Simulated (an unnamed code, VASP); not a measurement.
# Cross-check of TiTe2 between VASP and the unnamed code

Aim: how closely do two programs agree when they are given the same cell, functional and k mesh? The cell is taken from a series of runs on this material, whose earlier steps may have relaxed, scaled, displaced or heated it; both programs get it as it stands.

Calculated with the unnamed code; plane waves, with VASP 6.6.1 beside it; PBE.

### Step 1. The structure

The cell holds 3 atoms: 1 Ti and 2 Te. Cell: a = 3.829 Å, b = 3.829 Å, c = 30.424 Å, α = 90.0°, β = 90.0°, γ = 120.0°. Vacuum lies along c.

### Step 2. VASP: zone-centre phonons, PBE, pair 1

Second derivatives magnify differences that forces hide, and they need a tight electronic threshold.

Lines of VASP's logs that name or quote its potential files are left out.

INCAR reads:

```
SYSTEM = TiTe2
PREC = Accurate
ENCUT = 500
EDIFF = 1E-08
NELM = 120
ISMEAR = 1
SIGMA = 0.2
LREAL = .FALSE.
ALGO = Normal
GGA = PE
NBANDS = 18
LASPH = .TRUE.
LORBIT = 11
LWAVE = .FALSE.
LCHARG = .FALSE.
ISIF = 2
IBRION = 8
GGA_COMPAT = .FALSE.
NELMDL = -8
KPAR = 2
```

POSCAR reads:

```
TiTe2
1.0
    3.8290676623      0.0000000000      0.0000000000
   -1.9145338311      3.3160698684      0.0000000000
    0.0000000000      0.0000000000     30.4240000000
Ti Te
1 2
Direct
    0.0000000000      0.0000000000      0.3286878780
    0.3333333333      0.6666666667      0.3848475450
    0.6666666667      0.3333333333      0.2725282110
```

KPOINTS reads:

```
Automatic mesh
0
Gamma
12 12 1
0 0 0
```

The projector-augmented-wave data sets are Ti_sv and Te (PBE family, release 64).

On the command line:

```console
mpirun -np 2 vasp_std
```

Numbers of over 12 decimals in the logs are rounded to 6 here.

Output:

```text
[banner, memory and clock lines left out]
running    2 mpi-ranks, on    1 nodes
 distrk:  each k-point on    1 cores,    2 groups
 distr:  one band on    1 cores,    1 groups

 POSCAR found type information on POSCAR TiTe
 POSCAR found :  2 types and       3 ions
 LDA part: xc-table for (Slater+PW92), standard interpolation
 POSCAR, INCAR and KPOINTS ok, starting setup
 FFT: planning ... GRIDC
 FFT: planning ... GRID_SOFT
 FFT: planning ... GRID
 WAVECAR not read
 entering main loop
       N       E                     dE             d eps       ncg     rms          rms(c)
DAV:   1     0.147899038821E+03    0.14790E+03   -0.98126E+03   836   0.931E+02
DAV:   2     0.111837962587E+01   -0.14678E+03   -0.14455E+03   928   0.222E+02
DAV:   3    -0.175563591561E+02   -0.18675E+02   -0.18552E+02  1286   0.711E+01
DAV:   4    -0.186190003521E+02   -0.10626E+01   -0.10592E+01   932   0.168E+01
DAV:   5    -0.187293064471E+02   -0.11031E+00   -0.11026E+00  1118   0.421E+00
DAV:   6    -0.187303554526E+02   -0.10490E-02   -0.10487E-02   942   0.527E-01
DAV:   7    -0.187303927291E+02   -0.37276E-04   -0.37274E-04  1120   0.876E-02
DAV:   8    -0.187303930117E+02   -0.28265E-06   -0.28248E-06   960   0.869E-03    0.118E+01
DAV:   9    -0.188784189557E+02   -0.14803E+00   -0.42967E+01   790   0.406E+01    0.173E+01
DAV:  10    -0.167275874482E+02    0.21508E+01   -0.50886E+01   870   0.396E+01    0.672E+00
DAV:  11    -0.162971322863E+02    0.43046E+00   -0.14699E+00   750   0.815E+00    0.305E+00
DAV:  12    -0.161969627850E+02    0.10017E+00   -0.14430E+00   954   0.771E+00    0.185E+00
DAV:  13    -0.161874658333E+02    0.94970E-02   -0.53219E-01   816   0.532E+00    0.113E+00
DAV:  14    -0.161705675034E+02    0.16898E-01   -0.13285E-01   804   0.266E+00    0.321E-01
[...]
DAV:  26    -0.161700715149E+02   -0.52354E-05   -0.21717E-07   816   0.188E-03    0.174E-03
DAV:  27    -0.161700724052E+02   -0.89038E-06   -0.58519E-09   704   0.535E-04    0.143E-03
DAV:  28    -0.161700736552E+02   -0.12499E-05   -0.14921E-08   622   0.734E-04    0.436E-04
DAV:  29    -0.161700741685E+02   -0.51328E-06   -0.49084E-09   662   0.340E-04    0.225E-04
DAV:  30    -0.161700745367E+02   -0.36823E-06   -0.45312E-09   626   0.221E-04    0.119E-04
DAV:  31    -0.161700745913E+02   -0.54559E-07    0.15893E-10   594   0.150E-04    0.517E-05
DAV:  32    -0.161700746129E+02   -0.21686E-07    0.46251E-10   484   0.107E-04    0.442E-05
DAV:  33    -0.161700746199E+02   -0.69313E-08    0.72982E-10   438   0.412E-05
   1 F= -.16170075E+02 E0= -.16171313E+02  d E =0.371605E-02
 Linear response reoptimize wavefunctions to high precision
DAV:   1    -0.161700746213E+02   -0.14156E-08    0.78211E-10   528   0.210E-05
DAV:   2    -0.161700746213E+02   -0.25466E-10    0.78311E-10   426   0.896E-06
 Linear response DOF=           4
 Linear response progress:
  Degree of freedom:   1/  4
       N       E                     dE             d eps       ncg     rms          rms(c)
RMM:   1    -0.744574679733E+00   -0.74457E+00    0.11842E+01  1569   0.136E+02
RMM:   2    -0.701077261464E+00    0.43497E-01   -0.44606E-01  2660   0.509E+00    0.210E-01
RMM:   3    -0.697914388300E+00    0.31629E-02   -0.23934E-02  3048   0.111E+00    0.108E-01
RMM:   4    -0.698220652766E+00   -0.30626E-03   -0.15234E-02  3555   0.478E-01    0.382E-02
RMM:   5    -0.699588733396E+00   -0.13681E-02   -0.95477E-04  3644   0.161E-01    0.154E-02
RMM:   6    -0.700074431465E+00   -0.48570E-03   -0.28561E-04  3701   0.713E-02    0.857E-03
RMM:   7    -0.700091989443E+00   -0.17558E-04   -0.54528E-05  3638   0.335E-02    0.288E-03
RMM:   8    -0.700105671100E+00   -0.13682E-04   -0.20263E-05  3937   0.163E-02    0.894E-04
RMM:   9    -0.700127247295E+00   -0.21576E-04   -0.11041E-05  3973   0.828E-03    0.315E-04
RMM:  10    -0.700122447163E+00    0.48001E-05   -0.71891E-06  3976   0.477E-03    0.187E-04
RMM:  11    -0.700128438689E+00   -0.59915E-05   -0.56412E-06  4019   0.304E-03    0.555E-05
RMM:  12    -0.700130699008E+00   -0.22603E-05   -0.43325E-06  4064   0.206E-03    0.344E-05
RMM:  13    -0.700130081311E+00    0.61770E-06   -0.36249E-06  4108   0.153E-03    0.426E-05
RMM:  14    -0.700130183973E+00   -0.10266E-06   -0.28734E-06  4188   0.118E-03    0.660E-05
RMM:  15    -0.700130709191E+00   -0.52522E-06   -0.24058E-06  3892   0.981E-04    0.767E-05
RMM:  16    -0.700130299957E+00    0.40923E-06   -0.19476E-06  3793   0.836E-04    0.114E-04
RMM:  17    -0.700130216997E+00    0.82960E-07   -0.16241E-06  3974   0.716E-04    0.139E-04
RMM:  18    -0.700130580923E+00   -0.36393E-06   -0.13065E-06  3512   0.629E-04    0.143E-04
RMM:  19    -0.700130912414E+00   -0.33149E-06   -0.11590E-06  3594   0.554E-04    0.161E-04
RMM:  20    -0.700130696256E+00    0.21616E-06   -0.96681E-07  3486   0.493E-04    0.186E-04
RMM:  21    -0.700130811583E+00   -0.11533E-06   -0.81724E-07  3773   0.433E-04    0.190E-04
RMM:  22    -0.700130805209E+00    0.63742E-08   -0.73109E-07  4007   0.387E-04    0.200E-04
RMM:  23    -0.700130863564E+00   -0.58355E-07   -0.61872E-07  3573   0.349E-04    0.204E-04
 first order change of Fermi-energy   0.29332E-04
 force on displaced ion       1 direction 1 :  -2.938   0.000   0.000
 Linear response progress:
  Degree of freedom:   2/  4
       N       E                     dE             d eps       ncg     rms          rms(c)
RMM:   1    -0.775353257266E+00   -0.77535E+00    0.21318E+01   692   0.141E+02
RMM:   2    -0.735462320362E+00    0.39891E-01   -0.33463E-01  1116   0.422E+00    0.235E-01
RMM:   3    -0.732551787220E+00    0.29105E-02   -0.27477E-02  1298   0.103E+00    0.125E-01
RMM:   4    -0.732807776384E+00   -0.25599E-03   -0.17288E-02  1403   0.445E-01    0.523E-02
RMM:   5    -0.733802133362E+00   -0.99436E-03   -0.86917E-04  1563   0.148E-01    0.313E-02
RMM:   6    -0.734631516783E+00   -0.82938E-03   -0.34529E-04  1350   0.796E-02    0.481E-03
RMM:   7    -0.734662872740E+00   -0.31356E-04   -0.83159E-05  1549   0.352E-02    0.396E-03
RMM:   8    -0.734656445146E+00    0.64276E-05   -0.49676E-05  1529   0.212E-02    0.182E-03
RMM:   9    -0.734664676583E+00   -0.82314E-05   -0.32985E-05  1581   0.135E-02    0.565E-04
RMM:  10    -0.734678938955E+00   -0.14262E-04   -0.25154E-05  1612   0.942E-03    0.246E-04
RMM:  11    -0.734687898727E+00   -0.89598E-05   -0.17006E-05  1570   0.745E-03    0.208E-04
RMM:  12    -0.734685532096E+00    0.23666E-05   -0.78446E-06  1552   0.624E-03    0.109E-04
RMM:  13    -0.734681636967E+00    0.38951E-05   -0.59961E-06  1512   0.546E-03    0.110E-04
RMM:  14    -0.734684321199E+00   -0.26842E-05   -0.40731E-06  1527   0.475E-03    0.976E-05
RMM:  15    -0.734684641855E+00   -0.32066E-06   -0.18886E-06  1608   0.413E-03    0.259E-04
RMM:  16    -0.734685384284E+00   -0.74243E-06   -0.70320E-07  1485   0.382E-03    0.231E-04
RMM:  17    -0.734685010067E+00    0.37422E-06    0.17683E-07  1581   0.333E-03    0.257E-04
RMM:  18    -0.734685212481E+00   -0.20241E-06    0.41051E-07  1657   0.301E-03    0.282E-04
RMM:  19    -0.734685433650E+00   -0.22117E-06    0.98510E-07  1519   0.277E-03    0.296E-04
RMM:  20    -0.734685536498E+00   -0.10285E-06    0.11185E-06  1466   0.259E-03    0.296E-04
 first order change of Fermi-energy  -0.15903E-03
 force on displaced ion       1 direction 3 :  -0.000   0.000  -9.158
 Linear response progress:
  Degree of freedom:   3/  4
       N       E                     dE             d eps       ncg     rms          rms(c)
RMM:   1    -0.431225537036E-01   -0.43123E-01    0.16841E-02  6419   0.106E+00
RMM:   2    -0.418545458586E-01    0.12680E-02   -0.41354E-03  5483   0.335E-01    0.710E-02
RMM:   3    -0.420416298363E-01   -0.18708E-03   -0.71362E-04  6126   0.123E-01    0.396E-02
RMM:   4    -0.421205979704E-01   -0.78968E-04   -0.14454E-04  6692   0.507E-02    0.316E-02
RMM:   5    -0.422632308674E-01   -0.14263E-03   -0.40794E-05  5922   0.343E-02    0.556E-03
RMM:   6    -0.422571481023E-01    0.60828E-05   -0.11707E-05  6447   0.141E-02    0.392E-03
RMM:   7    -0.422551047653E-01    0.20433E-05   -0.34854E-06  6330   0.752E-03    0.243E-03
RMM:   8    -0.422529714447E-01    0.21333E-05   -0.21607E-07  6172   0.424E-03    0.581E-04
RMM:   9    -0.422538126808E-01   -0.84124E-06   -0.19966E-06  7052   0.205E-03    0.272E-04
RMM:  10    -0.422539212385E-01   -0.10856E-06    0.10400E-06  7155   0.931E-04    0.117E-04
RMM:  11    -0.422539860635E-01   -0.64825E-07   -0.43841E-07  6951   0.502E-04    0.510E-05
RMM:  12    -0.422538743440E-01    0.11172E-06    0.37349E-07  7159   0.283E-04    0.213E-05
RMM:  13    -0.422538964746E-01   -0.22131E-07   -0.27774E-07  7117   0.154E-04    0.195E-05
RMM:  14    -0.422539085268E-01   -0.12052E-07    0.94613E-08  7155   0.892E-05    0.634E-06
RMM:  15    -0.422539195103E-01   -0.10984E-07   -0.86343E-08  7027   0.532E-05    0.216E-06
RMM:  16    -0.422539186741E-01    0.83621E-09    0.33344E-09  7088   0.341E-05    0.191E-06
 first order change of Fermi-energy   0.35705E-03
 force on displaced ion       2 direction 1 :  -2.745  -0.000   0.000
 Linear response progress:
  Degree of freedom:   4/  4
       N       E                     dE             d eps       ncg     rms          rms(c)
RMM:   1    -0.804730309176E-01   -0.80473E-01    0.35096E-02  1610   0.119E+00
RMM:   2    -0.789036024768E-01    0.15694E-02   -0.47122E-03  1462   0.349E-01    0.110E-01
RMM:   3    -0.791103319895E-01   -0.20673E-03   -0.87280E-04  1329   0.207E-01    0.115E-01
RMM:   4    -0.790015339500E-01    0.10880E-03   -0.38582E-04  1323   0.154E-01    0.476E-02
RMM:   5    -0.790251332519E-01   -0.23599E-04   -0.10800E-04  1485   0.604E-02    0.332E-02
RMM:   6    -0.790735014859E-01   -0.48368E-04   -0.38419E-05  1453   0.417E-02    0.966E-03
RMM:   7    -0.790695107297E-01    0.39908E-05   -0.14276E-05  1644   0.207E-02    0.551E-03
RMM:   8    -0.790692258500E-01    0.28488E-06   -0.34524E-06  1693   0.994E-03    0.279E-03
RMM:   9    -0.790689007908E-01    0.32506E-06   -0.22208E-06  1612   0.507E-03    0.929E-04
RMM:  10    -0.790698167289E-01   -0.91594E-06   -0.18310E-06  1706   0.244E-03    0.632E-04
RMM:  11    -0.790700270649E-01   -0.21034E-06    0.11494E-06  1681   0.123E-03    0.226E-04
RMM:  12    -0.790702126654E-01   -0.18560E-06   -0.13863E-06  1547   0.753E-04    0.984E-05
RMM:  13    -0.790702865396E-01   -0.73874E-07   -0.60649E-07  1735   0.380E-04    0.415E-05
RMM:  14    -0.790705783984E-01   -0.29186E-06   -0.55349E-07  1552   0.298E-04    0.835E-05
RMM:  15    -0.790707331519E-01   -0.15475E-06   -0.29674E-07  1593   0.151E-04    0.548E-05
RMM:  16    -0.790707995643E-01   -0.66412E-07   -0.12357E-07  1683   0.921E-05    0.385E-05
RMM:  17    -0.790708503256E-01   -0.50761E-07    0.76257E-09  1588   0.824E-05    0.145E-05
RMM:  18    -0.790708499272E-01    0.39842E-09   -0.78646E-09  1739   0.437E-05    0.111E-05
 first order change of Fermi-energy   0.13463E+00
 force on displaced ion       2 direction 3 :   0.000   0.000  -6.333
 Linear response finished
```

OUTCAR, selected parts (step 2):

```text
ion  position               nearest neighbor table
   1  0.000  0.000  0.329-   3 2.79   2 2.79   3 2.79   2 2.79   3 2.79   2 2.79
   2  0.333  0.667  0.385-   1 2.79   1 2.79   1 2.79
   3  0.667  0.333  0.273-   1 2.79   1 2.79   1 2.79

  LATTYP: Found a hexagonal cell.
 ALAT       =     3.8290676623
 C/A-ratio  =     7.9455373170

 Subroutine GETGRP returns: Found 12 space group operations
 (whereof  6 operations were pure point group operations)

The static configuration has the point symmetry C_3v.
 The point group associated with its full space group is D_3d.

 Found     19 irreducible k-points:

   k-points           NKPTS =     19   k-points in BZ     NKDIM =     19   number of bands    NBANDS=     18

   dimension x,y,z NGX =    28 NGY =   28 NGZ =  224
   dimension x,y,z NGXF=    56 NGYF=   56 NGZF=  448

   ENCUT  =  500.0 eV  36.75 Ry    6.06 a.u.   6.98  6.98 55.47*2*pi/ulx,y,z

   NELECT =      24.0000    total number of electrons

 k-points in reciprocal lattice and weights: Automatic mesh
   0.00000000  0.00000000  0.00000000       0.007
   0.08333333  0.00000000  0.00000000       0.042
   0.16666667  0.00000000  0.00000000       0.042
   0.25000000  0.00000000  0.00000000       0.042
   0.33333333  0.00000000  0.00000000       0.042
   0.41666667  0.00000000  0.00000000       0.042
   0.50000000  0.00000000  0.00000000       0.021
   0.08333333  0.08333333  0.00000000       0.042
   0.16666667  0.08333333  0.00000000       0.083
[...]
0.33333333  0.25000000  0.00000000       0.083
   0.33333333  0.33333333  0.00000000       0.014

 average (electrostatic) potential at core
       1 -84.2119       2 -96.4870       3 -96.4870

  Total       -0.8318463     -0.8318463      0.0160940     -0.0000000      0.0000000      0.0000000
  in kB       -3.4500125     -3.4500125      0.0667484     -0.0000000      0.0000000      0.0000000
  external PRESSURE =      -2.2777588 kB  Pullay stress =       0.0000000 kB

  energy-cutoff  :      500.00
  volume of cell :      386.31
      direct lattice vectors                 reciprocal lattice vectors
     3.829067662  0.000000000  0.000000000     0.261160180  0.150780900  0.000000000
    -1.914533831  3.316069868  0.000000000     0.000000000  0.301561800  0.000000000
     0.000000000  0.000000000 30.424000000     0.000000000  0.000000000  0.032868788

 POSITION                                       TOTAL-FORCE (eV/Angst)
 -----------------------------------------------------------------------------------
      0.00000      0.00000     10.00000        -0.000000      0.000000      0.000000
     -0.00000      2.21071     11.70860        -0.000000      0.000000      0.008463
      1.91453      1.10536      8.29140         0.000000      0.000000     -0.008463
 -----------------------------------------------------------------------------------
    total drift:                                0.000000      0.000000     -0.000013

 Eigenvectors and eigenvalues of the dynamical matrix
 ----------------------------------------------------

   1 f  =    7.453319 THz    46.830587 2PiTHz  248.615977 cm-1    30.824439 meV
             X         Y         Z           dx          dy          dz
      0.000000  0.000000 10.000000     0.000000   -0.000000    0.917314
     -0.000000  2.210713 11.708602     0.000000   -0.000000   -0.281545
      1.914534  1.105357  8.291398    -0.000000    0.000000   -0.281545

   2 f  =    4.217189 THz    26.497380 2PiTHz  140.670283 cm-1    17.440884 meV
             X         Y         Z           dx          dy          dz
      0.000000  0.000000 10.000000    -0.404379   -0.824420   -0.000000
     -0.000000  2.210713 11.708602     0.123309    0.251395    0.000000
      1.914534  1.105357  8.291398     0.123309    0.251395   -0.000000

   3 f  =    4.217189 THz    26.497380 2PiTHz  140.670283 cm-1    17.440884 meV
             X         Y         Z           dx          dy          dz
      0.000000  0.000000 10.000000    -0.824420    0.404379    0.000000
     -0.000000  2.210713 11.708602     0.251395   -0.123309   -0.000000
      1.914534  1.105357  8.291398     0.251395   -0.123309    0.000000

   4 f  =    3.930898 THz    24.698558 2PiTHz  131.120629 cm-1    16.256879 meV
             X         Y         Z           dx          dy          dz
      0.000000  0.000000 10.000000     0.000000   -0.000000   -0.000000
     -0.000000  2.210713 11.708602     0.000000   -0.000000   -0.707107
      1.914534  1.105357  8.291398    -0.000000    0.000000    0.707107

   5 f  =    2.779469 THz    17.463921 2PiTHz   92.713117 cm-1    11.494956 meV
             X         Y         Z           dx          dy          dz
      0.000000  0.000000 10.000000     0.000000   -0.000000   -0.000000
     -0.000000  2.210713 11.708602     0.311397    0.634848   -0.000000
      1.914534  1.105357  8.291398    -0.311397   -0.634848   -0.000000

   6 f  =    2.779469 THz    17.463921 2PiTHz   92.713117 cm-1    11.494956 meV
             X         Y         Z           dx          dy          dz
      0.000000  0.000000 10.000000     0.000000   -0.000000    0.000000
     -0.000000  2.210713 11.708602     0.634848   -0.311397    0.000000
      1.914534  1.105357  8.291398    -0.634848    0.311397    0.000000

   7 f/i=    0.005686 THz     0.035728 2PiTHz    0.189676 cm-1     0.023517 meV
             X         Y         Z           dx          dy          dz
      0.000000  0.000000 10.000000    -0.000000   -0.000000   -0.398165
     -0.000000  2.210713 11.708602    -0.000000   -0.000000   -0.648639
      1.914534  1.105357  8.291398    -0.000000   -0.000000   -0.648639

   8 f/i=    0.006770 THz     0.042537 2PiTHz    0.225824 cm-1     0.027999 meV
             X         Y         Z           dx          dy          dz
      0.000000  0.000000 10.000000    -0.026930    0.395074   -0.000000
     -0.000000  2.210713 11.708602    -0.044156    0.647801   -0.000000
      1.914534  1.105357  8.291398    -0.044156    0.647801   -0.000000

   9 f/i=    0.006770 THz     0.042537 2PiTHz    0.225824 cm-1     0.027999 meV
             X         Y         Z           dx          dy          dz
      0.000000  0.000000 10.000000    -0.395074   -0.026930    0.000000
     -0.000000  2.210713 11.708602    -0.647801   -0.044156    0.000000
      1.914534  1.105357  8.291398    -0.647801   -0.044156    0.000000

 ELASTIC MODULI CONTR FROM IONIC RELAXATION (kBar)
 Direction    XX          YY          ZZ          XY          YZ          ZX
 --------------------------------------------------------------------------------
 XX         -57.5697    -40.4148    -97.6417     -0.0000     30.0405      0.0000
 YY         -40.4148    -57.5697    -97.6417     -0.0000    -30.0405     -0.0000
 ZZ         -97.6417    -97.6417   -194.6002     -0.0000     -0.0000      0.0000
 XY          -0.0000     -0.0000     -0.0000     -8.5775     -0.0000     25.0614
 YZ          30.0405    -30.0405     -0.0000     -0.0000   -105.2101     -0.0000
 ZX           0.0000     -0.0000      0.0000     25.0614     -0.0000    -73.2237
 --------------------------------------------------------------------------------
```

This run has no spin polarisation, so a moment on Ti, if there is one, isn't seen.

[end of part 1 of 2]

[Lines on the potential files, build, host, timing and source positions are cut from VASP's logs without a mark.]

[Logs are printed without paths, hosts, clocks, repeated set-up lines and the standing remarks that a program may print on its own settings, such as how far it seeks lower states.]

[Hosts, paths, dates, database ids (printed as entryN), source tags and the programs' standing remarks are cut or masked in the printed files.]

[VASP runs that did not converge can be left out without a line of their own.]
